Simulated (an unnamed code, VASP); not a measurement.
## TiSe2 (1H TiSe2 monolayer): VASP beside the unnamed code

Wanted: the spread between two codes on one cell, functional and k mesh. Of the first pair: The structure shown is the start of the unnamed-code relaxation below; VASP solves that cell, so the two are compared at the walk's first step.

Method: plane waves, with VASP 6.6.1 beside it; PBEsol, in the unnamed code.

## 1. The structure

The cell holds 3 atoms: 1 Ti and 2 Se. Cell: a = 3.450 Å, b = 3.450 Å, c = 30.480 Å, α = 90.0°, β = 90.0°, γ = 120.0°. It derives from TiSe2. Vacuum lies along c. The height across the vacuum is the one that the program set for its solve, not the one typed.

Structure file:

```cif
data_structure
_symmetry_space_group_name_H-M 'P 1'
_symmetry_Int_Tables_number 1
_cell_length_a 3.4500
_cell_length_b 3.4500
_cell_length_c 30.4800
_cell_angle_alpha 90.000
_cell_angle_beta 90.000
_cell_angle_gamma 120.000
_cell_volume 314.18
loop_
_atom_site_label
_atom_site_type_symbol
_atom_site_fract_x
_atom_site_fract_y
_atom_site_fract_z
_atom_site_occupancy
Ti1 Ti 0.00000 0.00000 0.26804 1
Se2 Se 0.33333 0.66667 0.32283 1
Se3 Se 0.33333 0.66667 0.21325 1
```

## 2. The unnamed code: relaxation, PBEsol

The unnamed code runs on its default PAW (the set named soft_2) files.

The two programs are compared at the cell with which this relaxation starts, whose forces are those of its first step.

The input, input.yaml:

```yaml
crystal:
  lattice:
    - [3.45, 0.0, 0.0]
    - [-1.725, 2.98779, 0.0]
    - [0.0, 0.0, 16.34]
  atoms:
    - { symbol: Ti, position: [0.0, 0.0, 0.5] }
    - { symbol: Se, position: [0.33333333, 0.66666667, 0.60220318] }
    - { symbol: Se, position: [0.33333333, 0.66666667, 0.39779682] }
  periodic: [true, true, false]
kpoints:
  mp_grid: { grid: [6, 6, 1] }
hamiltonian:
  xc: pbesol
scf:
  occupations: { method: gaussian, width: 0.1 }
output:
  forces: true
  stress: true
  eigenvalues: true
relax:
  adjacent_minimum: "off"
  f_tol: 0.05
  max_steps: 80
  cell: { stress_2d_tol: 0.02 }
```

Run with:

```bash
$ dft run input.yaml --threads 4 --pin off --max-ram 16384MiB --backend cpu --events-out ev --progress --plain --runs-dir out
```

Numbers of over 12 decimals in the logs are rounded to 6 here.

The program printed:

```text
Warning: crystal.periodic: the lattice vector that does not repeat stood 0.000° off the slab's normal, 16.340 Å along it as the deck builds it. The run solves the slab on a vector along the normal, 30.480 Å long, with every atom where it was (on the deck's vector they left 13.00 Å outside them, and the widest stretch free of ions among them is 1.67 Å). A fractional position that the run reports is one of the run's ce [...]
The last accepted step is kept in <dir> (removed where the run ends without a failure and the disk answers)
crystal.periodic: the lattice vector that does not repeat stood 0.000° off the slab's normal, 16.340 Å along it as the deck builds it. The run solves the slab on a vector along the normal, 30.480 Å long, with every atom where it was (on the deck's vector they left 13.00 Å outside them, and the widest stretch free of ions among them is 1.67 Å). A fractional position that the run reports is one of the run's cell, which [...]
Engine: dft, aarch64-unknown-linux-gnu
Pseudopotentials: kind: paw
Pseudopotential: Ti, paw, valence charge 12, recommended cutoff 420 eV (normal), Ti.paw
Pseudopotential: Se, paw, valence charge 16, recommended cutoff 420 eV (normal), Se.paw
Functional definition: PBEsol
  exchange = pbesol_x
  correlation = pbesol_c
Crystal: 3 atoms, lattice volume = 314.184 Å³
Basis set: ecut = 420 eV, 6089 PW (Γ), exchange–correlation on 48×48×432 points (8 copies of the dense FFT grid, shifted against one another)
Bands: 27, of which v1, the nominal top of the filled ones, is band 22 counted from 1 (21 counted from 0)
Symmetry: 12 space group operations
Space group: P-6m2 (ITA 187), of the structure as read, at distance tolerance 6.8e-5 Å
k-points: 7 of 36 (time reversal used)
Non-local potential: Ti, projectors of the file, l = 0: 3, l = 1: 2, l = 2: 3, l = 3: 1
Non-local potential: Se, projectors of the file, l = 0: 2, l = 1: 2, l = 2: 3, l = 3: 1
PAW form: soft (Blöchl's): semilocal exchange-correlation on the pseudo side does not see the compensation charge
PAW frozen core: Ti, regenerated for the run's functional, and the local potential with it (the file was generated under x = pbe(κ = 0.804, μ = 0.219515), c = pbe(β = 0.066725))
PAW frozen core: Se, regenerated for the run's functional, and the local potential with it (the file was generated under x = pbe(κ = 0.804, μ = 0.219515), c = pbe(β = 0.066725))
PAW one-centre angular grid: Ti, 590 points (default); XC on 64 Gauss nodes
PAW one-centre angular grid: Se, 590 points (default); XC on 64 Gauss nodes
Initial density: superposition of atomic densities (neutral atoms: chi_scale 0, normalization atom), corrected by the library's trained network
Initial wavefunctions: pseudopotential atomic-orbital guess
Functional: x = pbesol(κ = 0.804, μ = 0.123457), c = pbesol(β = 0.046)
[...]
iter 1 solved again at ethr=6.00e-6 eV; its pass at ethr=3.10e-3 eV (dr2=2.64e-3 eV) is discarded
SCF iter   1: F=—  HF=-13325.276128 eV  |F-HF|=—  |Δ(HF+E_count)|=         —  Δρ=5.23e-4  dr2=2.56e-3  ethr=6.00e-6  ⟨swp⟩=2.1  Hψ=985  notcnv=0
preconditioner: auto → Resta (q_TF=auto, 1.968 Å⁻¹)  ε∞=2.4  [insulator: Δε(μ)=0.479 eV  Ē_g=7.117 eV  σ=0.100 eV  W_gap=1.00  n_scr=18 (ndim 8)  ℏωp=8.4 eV  f_vac=0.771  D(μ)=0.01/eV (n_scr^D=0)  ε∞_Penn≈2.4  vacuum switching on, ρ_ref=3.7e-3 e/Å³]
SCF iter   2: F=—  HF=-13325.276653 eV  |F-HF|=—  |Δ(HF+E_count)|=   5.25e-4  Δρ=1.05e-3  dr2=7.30e-3  ethr=5.82e-6  ⟨swp⟩=2.9  Hψ=278  notcnv=0  recentre
SCF iter   3: F=—  HF=-13325.275859 eV  |F-HF|=—  |Δ(HF+E_count)|=   7.95e-4  Δρ=1.07e-4  dr2=7.82e-5  ethr=5.82e-6  ⟨swp⟩=2.3  Hψ=246  notcnv=0
SCF iter   4: F=—  HF=-13325.275827 eV  |F-HF|=—  |Δ(HF+E_count)|=   3.15e-5  Δρ=2.95e-5  dr2=2.75e-6  ethr=1.78e-7  ⟨swp⟩=3.0  Hψ=310  notcnv=0
SCF iter   5: F=—  HF=-13325.275827 eV  |F-HF|=—  |Δ(HF+E_count)|=   4.80e-8  Δρ=1.84e-5  dr2=1.12e-6  ethr=6.82e-10  ⟨swp⟩=12.0  Hψ=1135  notcnv=0
SCF iter   6: F=-13325.275827 eV  HF=-13325.275827 eV  |F-HF|=6.90e-8  |Δ(HF+E_count)|=   2.16e-7  Δρ=6.30e-6  dr2=1.27e-7  ethr=6.82e-10  ⟨swp⟩=4.6  Hψ=783  notcnv=0
SCF 4 converged in 6 iterations: F = -13325.275827 eV  dr2 = 1.27e-7
  greatest PAW one-centre occupation: 1.000 electrons in one spin orbital (limit 2), on the Se atom at site 1 (counted from 0), in its partial waves of l = 2
relax step   4: F+E_penalty+E_count = -13325.27582694 eV  Δ(F+E_penalty+E_count) = -1.485e-3 eV  max|allowed force component| = 1.162e-2 eV/Å  Δτ_max = 0.0071 Å  P = -0.071 N/m  Ω = 312.313 Å³  energy of the carried Pulay correction = +3.574e-5 eV  fix = [c, alpha, beta]  reactions: c +0.000 N/m  (6 SCF iters, dr2 threshold 3.00e-7 eV, accepted)
[...]
relax step   5: F+E_penalty+E_count = -13325.27588534 eV  Δ(F+E_penalty+E_count) = -5.840e-5 eV  max|allowed force component| = 2.351e-3 eV/Å  Δτ_max = 0.0012 Å  P = -0.012 N/m  Ω = 311.914 Å³  energy of the carried Pulay correction = +4.339e-5 eV  fix = [c, alpha, beta]  reactions: c +0.000 N/m  (6 SCF iters, dr2 threshold 7.02e-9 eV, accepted)
[...]
relax step   6: F+E_penalty+E_count = -13325.27584236 eV  Δ(F+E_penalty+E_count) = +4.298e-5 eV  max|allowed force component| = 2.379e-3 eV/Å  Δτ_max = 0.0000 Å  P = -0.012 N/m  Ω = 311.914 Å³  fix = [c, alpha, beta]  reactions: c +0.000 N/m  stress off target by 1.18e-2 N/m on what of the cell is left free  SCF on the basis re-selected at this cell (its energy is not comparable with the rows above)  (8 SCF iters)
basis re-selected at this cell: Δ(F+E_penalty+E_count) = +4.298e-5 eV, ΔP = +0.000 N/m vs the last step (what re-selecting the basis moved, of the pressure what is left beyond the Pulay correction that the steps carried, after the strain that the cell walked since its last selection, with what the two solves' SCF thresholds leave and, on support functions, any second-order correction that the steps lacked; it is no m [...]
SCF converged after 8 iterations
Free energy (F): -13325.275842 eV
Harris-Foulkes:  -13325.275842 eV  (|F-HF|=4.37e-11)
Internal energy: -13325.275813 eV  (E = F + TS)
E sigma→0 (E₀):  -13325.275828 eV
Entropy (-TS):   -0.000029 eV (-0.010 meV/atom)
Fermi energy:    -5.885545 eV
--- Per-component energies (eV) ---
  E_band       = -1581.551345
  E_kinetic    = 510.635431
  E_local      = -107420.850429  (includes V_loc(G=0)·N_el)
  E_nonlocal   = -1177.185529
  E_hartree    = 53278.992668
  E_xc         = -304.384658
  E_vxc        = -318.954595  (∫ρ·V_xc dr)
  E_paw        = -4757.197176  (= ΣΔE_a)
  E_vpaw       = 266.819445  (= ΣTr[D̂ρ^β])
  E_aug_tail   = -0.001092  (compensation charges beyond the density's cutoff)
  E_ewald      = 46542.558687
  E_core_change = 2.156285  (= ΣΔE_core)
  E_smearing   = -0.000029  (= −TS)
  E_closure    = -0.000000  (closes the sum)
  Σ components = -13325.275842   (vs F -13325.275842, Δ=0.00e0)
--- Forces (eV/Å), atoms counted from 1 ---
  atom   1  Ti     0.00000000    -0.00000000     0.00000000
  atom   2  Se    -0.00000000    -0.00000000     0.00237896
  atom   3  Se    -0.00000000    -0.00000000    -0.00237896
  max |Σ_I F_I| component: 4.86e-17 eV/Å
--- 2D stress c σ (N/m, compression-positive) ---
       -0.011827       0.000000       0.000000
        0.000000      -0.011827       0.000000
        0.000000       0.000000       0.000000
  P = ½ c Tr σ = -0.0118 N/m
--- Band table (eV; the first three rows and the last of 7) ---
  k-point 0: bands = [... 18 lower, -7.0366, -6.8396, -6.1180, -6.1180, -4.7343, -2.8818, -2.8818, -2.6867, ... 1 higher]
  k-point 1: bands = [... 18 lower, -7.3920, -6.8714, -6.5727, -6.3482, -4.9965, -3.3207, -3.2827, -3.0845, ... 1 higher]
  k-point 2: bands = [... 18 lower, -8.8845, -7.2502, -6.6188, -6.5600, -5.5959, -3.6084, -3.4426, -2.7549, ... 1 higher]
  k-point 6: bands = [... 18 lower, -9.3414, -8.6150, -8.2901, -6.7416, -4.9222, -4.0059, -2.9387, -2.8233, ... 1 higher]
--- Relaxed structure (5 steps of the walk, 4 accepted, 1 SCFs on fresh bases) ---
  F+E_penalty+E_count = -13325.27584236 eV   max|allowed force component| = 2.379e-3 eV/Å   (the final SCF, on the basis selected at the relaxed cell)
  cell:  # Å, volume = 311.9140 Å³
    - [3.437515, 0, 0.0]
    - [-1.718758, 2.976976, 0.0]
    - [0.0, 0.0, 30.4799998448]
  atoms:
    - { symbol: Ti, position: [3.7007434429898756e-17, -2.05596857943882e-17, 0.268045] }
    - { symbol: Se, position: [0.333333, 0.666667, 0.320810] }
    - { symbol: Se, position: [0.333333, 0.666667, 0.215280] }
```

It took 12 s on 4 threads of Arm Neoverse V1, shared host; peak memory 0.61 GiB.

## 3. VASP: single point, PBEsol, start cell, pair 1

The same cell, functional, mesh and smearing now go to VASP, with its own data sets.

Lines of VASP's logs that name or quote its potential files are left out.

The input, INCAR:

```
SYSTEM = TiSe2
PREC = Accurate
ENCUT = 400
EDIFF = 1E-06
NELM = 120
ISMEAR = 0
SIGMA = 0.1
LREAL = .FALSE.
ALGO = Normal
GGA = PS
NBANDS = 18
LASPH = .TRUE.
LORBIT = 11
LWAVE = .FALSE.
LCHARG = .FALSE.
ISIF = 2
LDIPOL = .TRUE.
IDIPOL = 3
DIPOL = 0.5 0.5 0.268
LVHAR = .TRUE.
GGA_COMPAT = .FALSE.
EFERMI = MIDGAP
NELMDL = -8
```

The input, POSCAR:

```
TiSe2
1.0
    3.4500010000      0.0000000000      0.0000000000
   -1.7250010000      2.9877890000      0.0000000000
    0.0000000000      0.0000000000     30.4800000000
Ti Se
1 2
Direct
    0.0000000000      0.0000000000      0.2680446194
    0.3333333742      0.6666665551      0.3228346457
    0.3333333742      0.6666665551      0.2132545932
```

The input, KPOINTS:

```
Automatic mesh
0
Gamma
6 6 1
0 0 0
```

PAW data sets: Ti_sv and Se (PBE family, release 64).

Run with:

```bash
$ mpirun -np 1 vasp_std
```

The program printed:

```text
[banner, memory and clock lines left out]
running    1 mpi-ranks, on    1 nodes
 distrk:  each k-point on    1 cores,    1 groups
 distr:  one band on    1 cores,    1 groups

 POSCAR found type information on POSCAR TiSe
 POSCAR found :  2 types and       3 ions
|                                                                             |
|               ----> ADVICE to this user running VASP <----                  |
|                                                                             |
|     You enforced a specific xc type in the INCAR file but a different       |
|     [... a line on the potential file left out ...]
|     I HOPE YOU KNOW WHAT YOU ARE DOING!                                     |
|                                                                             |

 LDA part: xc-table for (Slater+PW92), standard interpolation
 POSCAR, INCAR and KPOINTS ok, starting setup
 FFT: planning ... GRIDC
 FFT: planning ... GRID_SOFT
 FFT: planning ... GRID
 WAVECAR not read
 entering main loop
       N       E                     dE             d eps       ncg     rms          rms(c)
DAV:   1     0.152941641489E+03    0.15294E+03   -0.97796E+03   316   0.831E+02
DAV:   2     0.510324191817E+00   -0.15243E+03   -0.14939E+03   352   0.225E+02
DAV:   3    -0.211810882485E+02   -0.21691E+02   -0.21628E+02   452   0.789E+01
DAV:   4    -0.220398910530E+02   -0.85880E+00   -0.85566E+00   332   0.148E+01
DAV:   5    -0.221070367368E+02   -0.67146E-01   -0.67120E-01   388   0.314E+00
DAV:   6    -0.221075141135E+02   -0.47738E-03   -0.47733E-03   352   0.368E-01
DAV:   7    -0.221075274811E+02   -0.13368E-04   -0.13367E-04   396   0.522E-02
DAV:   8    -0.221075275900E+02   -0.10885E-06   -0.10889E-06   336   0.527E-03    0.122E+01
DAV:   9    -0.213750698288E+02    0.73246E+00   -0.37777E+01   326   0.440E+01    0.145E+01
DAV:  10    -0.196891618036E+02    0.16859E+01   -0.43611E+01   348   0.404E+01    0.620E+00
DAV:  11    -0.189448670281E+02    0.74429E+00   -0.33032E+00   286   0.146E+01    0.110E+00
DAV:  12    -0.189578535134E+02   -0.12986E-01   -0.15784E-01   312   0.270E+00    0.112E+00
DAV:  13    -0.189449560493E+02    0.12897E-01   -0.74484E-02   300   0.210E+00    0.236E-01
DAV:  14    -0.189454894857E+02   -0.53344E-03   -0.67933E-03   282   0.698E-01    0.235E-01
[...]
DAV:  20    -0.189450973508E+02   -0.10718E-03   -0.96331E-06   290   0.130E-02    0.323E-03
DAV:  21    -0.189451346296E+02   -0.37279E-04   -0.15048E-06   274   0.678E-03    0.127E-03
DAV:  22    -0.189451584181E+02   -0.23788E-04   -0.11737E-06   246   0.313E-03    0.616E-04
DAV:  23    -0.189451671693E+02   -0.87512E-05   -0.26019E-07   208   0.302E-03    0.100E-03
DAV:  24    -0.189451736197E+02   -0.64504E-05   -0.30823E-07   222   0.302E-03    0.284E-04
DAV:  25    -0.189451766791E+02   -0.30594E-05   -0.97054E-08   198   0.105E-03    0.207E-04
DAV:  26    -0.189451784559E+02   -0.17768E-05   -0.48869E-08   188   0.655E-04    0.994E-05
DAV:  27    -0.189451790112E+02   -0.55524E-06   -0.55962E-09   150   0.297E-04
   1 F= -.18945179E+02 E0= -.18944937E+02  d E =-.483356E-03
```

From OUTCAR (step 3):

```text
ion  position               nearest neighbor table
   1  0.000  0.000  0.268-   3 2.60   2 2.60   3 2.60   2 2.60   3 2.60   2 2.60
   2  0.333  0.667  0.323-   1 2.60   1 2.60   1 2.60
   3  0.333  0.667  0.213-   1 2.60   1 2.60   1 2.60

  LATTYP: Found a hexagonal cell.
 ALAT       =     3.4500010000
 C/A-ratio  =     8.8347800479

 Subroutine GETGRP returns: Found 12 space group operations
 (whereof  6 operations were pure point group operations)

The static configuration has the point symmetry C_3v.
 The point group associated with its full space group is D_3h.

 Found      7 irreducible k-points:

   k-points           NKPTS =      7   k-points in BZ     NKDIM =      7   number of bands    NBANDS=     18

   dimension x,y,z NGX =    24 NGY =   24 NGZ =  200
   dimension x,y,z NGXF=    48 NGYF=   48 NGZF=  400

   ENCUT  =  400.0 eV  29.40 Ry    5.42 a.u.   5.63  5.63 49.71*2*pi/ulx,y,z

   NELECT =      24.0000    total number of electrons

 k-points in reciprocal lattice and weights: Automatic mesh
   0.00000000  0.00000000  0.00000000       0.028
   0.16666667  0.00000000  0.00000000       0.167
   0.33333333 -0.00000000  0.00000000       0.167
   0.50000000  0.00000000  0.00000000       0.083
   0.16666667  0.16666667  0.00000000       0.167
   0.33333333  0.16666667  0.00000000       0.333
   0.33333333  0.33333333  0.00000000       0.056

 dipolmoment           0.000000      0.000000      0.000000 electrons x Angstroem

 average (electrostatic) potential at core
       1 -84.6572       2 -61.0346       3 -61.0346

 E-fermi :  -3.6991

 k-point     1 :       0.0000    0.0000    0.0000
  band No.  band energies     occupation
    ...
      8      -4.8587      2.00000
      9      -4.6832      2.00000
     10      -4.6832      2.00000
     11      -3.8613      1.97814
     12      -3.8612      1.97813
     13      -2.7368      0.00000
     14      -0.8572      0.00000
     15      -0.8572      0.00000
     16      -0.7375      0.00000
     17      -0.7375      0.00000
    ...

 k-point     2 :       0.1667    0.0000    0.0000
  band No.  band energies     occupation
    ...
      8      -5.6874      2.00000
      9      -5.2312      2.00000
     10      -4.5304      2.00000
     11      -4.3041      2.00000
     12      -4.2885      2.00000
     13      -2.9515      0.00000
     14      -1.3679      0.00000
     15      -1.2655      0.00000
     16      -1.1038      0.00000
     17      -0.5471      0.00000
    ...

 k-point     3 :       0.3333   -0.0000    0.0000
  band No.  band energies     occupation
    ...
      8      -6.9090      2.00000
      9      -6.6692      2.00000
     10      -4.9658      2.00000
     11      -4.6211      2.00000
     12      -4.2583      2.00000
     13      -3.4781      0.00177
     14      -1.5673      0.00000
     15      -1.4398      0.00000
     16      -0.7837      0.00000
     17      -0.1842      0.00000
    ...

  Total       -0.9399456     -0.9399459     -2.7293590      0.0000002      0.0000000      0.0000000
  in kB       -4.7932402     -4.7932418    -13.9183303      0.0000008      0.0000000      0.0000000
  external PRESSURE =      -7.8349374 kB  Pullay stress =       0.0000000 kB

  energy-cutoff  :      400.00
  volume of cell :      314.18
      direct lattice vectors                 reciprocal lattice vectors
     3.450001000  0.000000000  0.000000000     0.289854988  0.167347877  0.000000000
    -1.725001000  2.987789000  0.000000000     0.000000000  0.334695656  0.000000000
     0.000000000  0.000000000 30.480000000     0.000000000  0.000000000  0.032808399

 POSITION                                       TOTAL-FORCE (eV/Angst)
 -----------------------------------------------------------------------------------
      0.00000      0.00000      8.17000         0.000000     -0.000000     -0.000000
      0.00000      1.99186      9.84000        -0.000000      0.000000     -0.792552
      0.00000      1.99186      6.50000        -0.000000      0.000000      0.792552
 -----------------------------------------------------------------------------------
    total drift:                               -0.000228      0.000234     -0.000159

  FREE ENERGIE OF THE ION-ELECTRON SYSTEM (eV)
  ---------------------------------------------------
  free  energy   TOTEN  =       -18.9451790112 eV

  energy  without entropy=      -18.9446956552  energy(sigma->0) =      -18.94493733

 vacuum level on the upper side and lower side of the slab         2.097         2.097

 total charge
# of ion       s       p       d       tot
------------------------------------------
    1        2.171   6.141   1.843  10.155
    2        1.476   2.324   0.033   3.832
    3        1.476   2.324   0.033   3.832
--------------------------------------------------
tot          5.123  10.790   1.908  17.820

[... 3 further parts left out ...]
```

This run has no spin polarisation, so a moment on Ti, if there is one, isn't seen.

## 4. Differences

Known differences besides the potentials themselves: the unnamed code cuts the interaction across the vacuum, VASP repeats the sheet with a dipole correction (LDIPOL); the data sets hold 44 valence electrons in the unnamed code (on its default PAW (the set named soft_2) files) and 24 in VASP; the cutoff is 420 eV in the unnamed code and 400 eV in VASP; the unnamed code makes its cores anew for this functional, VASP keeps those of its PBE data sets. Total energies have different zeros and are not compared.

Forces (eV/Å; atoms numbered as in POSCAR):

| atom | unnamed code x, y, z | VASP x, y, z |
| --- | --- | --- |
| Ti1 | 0.000, 0.000, 0.000 | 0.000, 0.000, 0.000 |
| Se2 | 0.000, 0.000, -0.822 | 0.000, 0.000, -0.793 |
| Se3 | 0.000, 0.000, 0.822 | 0.000, 0.000, 0.793 |

The forces differ by 14 meV/Å r.m.s., which is 3.8 % of the r.m.s. force of 0.374 eV/Å (both taken over all components). Where the cell holds vacuum, a pressure given here is an average over it and none of the material.

## 5. The unnamed code: relaxation, PBEsol

This run makes the geometry at which the two programs are then compared.

The structure compared here is the end of the unnamed-code relaxation.

This is the run of step 2 again, met here at its other cell.

(Part 1 of 2 ends here.)

[Lines on the potential files, build, host, timing and source positions are cut from VASP's logs without a mark.]

[Logs are printed without paths, hosts, clocks, repeated set-up lines and the standing remarks that a program may print on its own settings, such as how far it seeks lower states.]

[Hosts, paths, dates, database ids (printed as entryN), source tags and the programs' standing remarks are cut or masked in the printed files.]

[VASP runs that did not converge can be left out without a line of their own.]
